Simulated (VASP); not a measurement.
Calculation: PBEsol GGA, VASP's PBE PAW potentials (set 64) (plane waves; VASP).

Input for VASP

**INCAR**
```
ALGO  =  Normal
ISMEAR  =  0
IBRION  =  2   ! conjugate gradients
EDIFF  =  1E-6
ENCUT  =  400
LWAVE  =  .FALSE.
LASPH  =  .TRUE.
SIGMA  =  0.05
PREC  =  Accurate
SYSTEM  =  SnSe
ISIF  =  3   ! ions, shape and volume
EDIFFG  =  -0.02
NELM  =  100   ! most electronic steps
LREAL  =  .FALSE.   ! projection in real space or not
NSW  =  60
GGA  =  PS
LMAXMIX  =  4   ! l cut-off of mixed one-centre charges
LCHARG  =  .FALSE.
```

### KPOINTS
```
Automatic
0
gamma
5 5 5
0 0 0
```

POSCAR:
```
SnSe
1.0
  2.1007457819  -5.7805786492   0.0000000000
  2.1007457819   5.7805786492   0.0000000000
  0.0000000000   0.0000000000   4.1907386020
Sn Se
2 2
Direct
  0.1229830574   0.8770169426   0.2500000000
  0.8770169426   0.1229830574   0.7500000000
  0.3591008698   0.6408991302   0.2500000000
  0.6408991302   0.3591008698   0.7500000000
```

POTCAR, in this order: Sn_d Se (PBE.64 set). Program: vasp_std.

Problem. What will the output report for the number of irreducible k-points (NKPTS), number of bands (NBANDS), largest plane-wave count, number of space-group operations, FFT grid (NGX, NGY, NGZ)?

Solution. 
* **number of irreducible k-points (NKPTS)**: 27
* **number of bands (NBANDS)**: 24
* **largest plane-wave count**: 1861
* **number of space-group operations**: 8
* **FFT grid (NGX, NGY, NGZ)**: 40 × 40 × 28

The structure comes from a computed database's SnSe entry (Cmcm); how it stands against other phases isn't given here. This run relaxes it. Symmetry was kept, so distortions that lower it aren't found. The start is the result of an earlier pass.
